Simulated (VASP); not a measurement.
A convergence study with VASP on AgBr (space group no. 225 when undisturbed): a few settings are varied, all else stays as given below, so the limit is that of these other settings. One atom is moved off its site, so that forces are finite.

```yaml
crystal:
  lattice:
    - [0.00000, 2.89365, 2.89365]
    - [2.89365, 0.00000, 2.89365]
    - [2.89365, 2.89365, 0.00000]
  atoms:
    - { symbol: Ag, position: [0.00864, 0.00864, 0.99136] }
    - { symbol: Br, position: [0.50000, 0.50000, 0.50000] }
```

Calculation: PBE GGA, VASP's PBE PAW potentials (set 64) (plane waves; VASP). The last row used: 300 eV cut-off, 7×7×7 Γ-centred mesh, Fermi-Dirac smearing of 0.010 eV, potentials Ag Br.

Gaps are read on the run's mesh, which can miss a band edge.

```json
[
 {"setting": "EDIFF = 1E-01", "E (eV/atom)": "-2.4991", "pressure (GPa)": "2.04", "gap on the mesh (eV)": "0.720", "irreducible k-points": "40"},
 {"setting": "EDIFF = 1E-02", "E (eV/atom)": "-2.4992", "pressure (GPa)": "1.98", "gap on the mesh (eV)": "0.723", "irreducible k-points": "40"},
 {"setting": "EDIFF = 1E-03", "E (eV/atom)": "-2.4992", "pressure (GPa)": "-0.06", "gap on the mesh (eV)": "0.723", "irreducible k-points": "40"},
 {"setting": "EDIFF = 1E-04", "E (eV/atom)": "-2.4992", "pressure (GPa)": "[?]", "gap on the mesh (eV)": "[?]", "irreducible k-points": "40"},
 {"setting": "EDIFF = 1E-05", "E (eV/atom)": "-2.4992", "pressure (GPa)": "1.05", "gap on the mesh (eV)": "0.738", "irreducible k-points": "40"},
 {"setting": "EDIFF = 1E-06", "E (eV/atom)": "-2.4992", "pressure (GPa)": "1.04", "gap on the mesh (eV)": "0.738", "irreducible k-points": "40"},
 {"setting": "EDIFF = 1E-07", "E (eV/atom)": "-2.4992", "pressure (GPa)": "1.04", "gap on the mesh (eV)": "0.738", "irreducible k-points": "40"},
 {"setting": "EDIFF = 1E-08", "E (eV/atom)": "-2.4992", "pressure (GPa)": "1.04", "gap on the mesh (eV)": "0.738", "irreducible k-points": "40"},
 {"setting": "EDIFF = 1E-10", "E (eV/atom)": "-2.4992", "pressure (GPa)": "1.04", "gap on the mesh (eV)": "0.738", "irreducible k-points": "40"}
]
```

**Question.** What belongs in the gaps?

**Answer.** 
- EDIFF = 1E-04, pressure (GPa): 1.07
- EDIFF = 1E-04, gap on the mesh (eV): 0.735

Left out are rungs that failed or repeat a setting and relaxations that didn't move; long series are thinned to 24 rows.

The structure is a typed AgBr crystal (space group no. 225). The cell was not relaxed at this level, it is distorted from the ideal structure.
